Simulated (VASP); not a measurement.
Method: PBE GGA with D4 dispersion, VASP's PBE PAW potentials (set 64) (plane waves; VASP).

VASP input:

KPOINTS:
```
Automatic mesh
0
Gamma
6 6 5
0 0 0
```

### INCAR
```
PREC  =  Accurate
NELM  =  100
LCHARG  =  F
IVDW  =  13   ! D4
LREAL  =  F
ISMEAR  =  0   ! Gaussian
EDIFFG  =  -0.01
IBRION  =  2
LWAVE  =  F
SIGMA  =  0.05
LASPH  =  T   ! aspherical one-centre terms
ISIF  =  4   ! ions and shape, fixed volume
EDIFF  =  1E-7   ! SCF stop (eV)
ENCUT  =  520
SYSTEM  =  PbO
ALGO  =  Normal   ! blocked Davidson
LMAXMIX  =  4
GGA  =  PE   ! PBE
NSW  =  30
```

### POSCAR
```
PbO
1
    4.1171467826     0.0000000000     0.0000000000
    0.0000000000     4.1171467826     0.0000000000
    0.0000000000     0.0000000000     5.0450280375
Pb O
2 2
Direct
  0.5000000000   0.0000000000   0.7601900041
  0.0000000000   0.5000000000   0.2398099959
  0.5000000000   0.5000000000   0.0000000000
  0.0000000000   0.0000000000   0.0000000000
```

POTCAR, in this order: Pb_d O (PBE.64 set). Program: vasp_std.

Unless said otherwise, spin-orbit coupling is left out, though it shifts the bands of the heavy elements here.

**Question.** Predict the energy per atom (σ→0), dispersion energy (per cell of two PbO units), band gap (on the k-mesh).

**Answer.** 
- energy per atom (σ→0) = -5.635 eV/atom
- dispersion energy (per cell of two PbO units) = -100.3 kJ/mol
- band gap (on the k-mesh) = 1.47 eV

**OSZICAR**
```
...
   7 F= -.22539677E+02 E0= -.22539677E+02  d E =-.102281E-01
       N       E                     dE             d eps       ncg     rms          rms(c)
DAV:   1    -0.215002612149E+02    0.13399E-03   -0.33724E-02  1720   0.101E+00    0.127E-02
DAV:   2    -0.215003098852E+02   -0.48670E-04   -0.52897E-04  2056   0.225E-01    0.715E-03
DAV:   3    -0.215003098861E+02   -0.85402E-09   -0.88301E-06  1888   0.230E-02    0.374E-03
DAV:   4    -0.215003096979E+02    0.18821E-06   -0.72214E-07  1808   0.117E-02    0.162E-03
DAV:   5    -0.215003097466E+02   -0.48705E-07   -0.17652E-07   968   0.367E-03
   8 F= -.22539694E+02 E0= -.22539694E+02  d E =-.168000E-04
```

The compound is PbO in the litharge structure. This cell is one point of a volume scan, at 1.06 of the reference volume. Symmetry was kept, so distortions that lower it aren't found.
